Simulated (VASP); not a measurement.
Consider the following.

```xyz
3
Lattice="0.0000 2.9931 2.9931 2.9931 0.0000 2.9931 2.9931 2.9931 0.0000" Properties=species:S:1:pos:R:3 pbc="T T T"
Na     1.4966     1.4966     1.4966
Na     4.4897     4.4897     4.4897
S      0.0000     0.0000     0.0000
```

Computed with LDA (Ceperley-Alder, Perdew-Zunger), VASP's LDA PAW potentials (set 64) (plane waves; VASP 6.6.1). Run with 500 eV cut-off, 7×7×7 Γ-centred mesh, Gaussian smearing of 0.050 eV, potentials Na_pv S.

Energy and stress use the plane-wave basis of the starting cell.

Problem. The ions, cell shape and volume at an external pressure of 20.0 GPa are relaxed. Predict the relaxed structure.

Solution. 
```xyz
3
Lattice="0.0000 2.8851 2.8851 2.8851 0.0000 2.8851 2.8851 2.8851 0.0000" Properties=species:S:1:pos:R:3 pbc="T T T"
Na     1.4425     1.4425     1.4425
Na     4.3276     4.3276     4.3276
S      0.0000     0.0000     0.0000
```
Space group Fm-3m (225), at a tolerance of 0.03 Å.

Problem. How do energy and volume change from the first to the last step?

Solution. The energy (σ→0) changes by +169.5 meV/atom and the volume by -10.4 %, in 3 ionic steps.

The compound is Na2S in the antifluorite structure. This run relaxes it under an external pressure of 20 GPa, where the structure is hypothetical: real Na2S changes to denser phases (anticotunnite, then Ni2In type) at lower pressures. Symmetry was kept, so distortions that lower it aren't found.
